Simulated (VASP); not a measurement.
VASP runs on Tm (hcp) share one base input (PBE GGA, plane waves, VASP's PBE PAW potentials (set 64)) and change the settings named in each case.

### KPOINTS
```
Automatic
0
Gamma
11 11 6
0 0 0
```

### INCAR
```
SYSTEM = Tm
PREC = Accurate; ENCUT = 400; LREAL = .FALSE.
LASPH = .TRUE.
EDIFF = 1E-6; NELM = 100; ALGO = Normal
LMAXMIX = 6
ISMEAR = 1; SIGMA = 0.1
GGA = PE
ISIF = 2
LWAVE = .FALSE.; LCHARG = .FALSE.
```

### POSCAR
```
Tm
3.6160690
  0.4933874326  -0.8698097298   0.0000000000
  0.4933874326   0.8698097298   0.0000000000
  0.0000000000   0.0000000000   1.5020609397
Tm
2
Cart
  0.4933874326   0.2899371565   0.3755152349
  0.5184041490  -0.2899371565   1.1265457047
```

POTCAR, in this order: Tm_3 (PBE.64 set). Program: vasp_std.

```
change                               E(σ→0) (eV/atom)  largest force (eV/Å)  −TS (eV)  irreducible k-points
-----------------------------------  ----------------  --------------------  --------  --------------------
base run                                      -4.4707                 0.159    0.0013                   244
KPOINTS 4×4×2 Monkhorst-Pack mesh             -4.4733                 0.085   -0.0010                     8
KPOINTS 7×7×4 Monkhorst-Pack mesh             -4.4587                 0.144   -0.0013                    50
KPOINTS 9×9×5 Monkhorst-Pack mesh                 ___                   ___       ___                   123
KPOINTS 13×13×7 Monkhorst-Pack mesh           -4.4678                 0.130   -0.0008                   340
```

### Question
Some entries are withheld; supply them.

### Answer

- KPOINTS 9×9×5 Monkhorst-Pack mesh, E(σ→0) (eV/atom): -4.4656
- KPOINTS 9×9×5 Monkhorst-Pack mesh, largest force (eV/Å): 0.153
- KPOINTS 9×9×5 Monkhorst-Pack mesh, −TS (eV): -0.0018

The 4f electrons are frozen in the core of the lanthanide potential, so the 4f levels and their magnetism are missing.

Left out are runs that ran out of time, are held back, or changed the cell or the kind of run, fixed moments of cells without a moment, rows past the twelfth, gaps on odd meshes, pressures of charged cells and columns that move by less than the noise.

The system is elemental Tm, a metal, in the hcp structure. The cell was not relaxed at this level, it is distorted from the ideal structure.
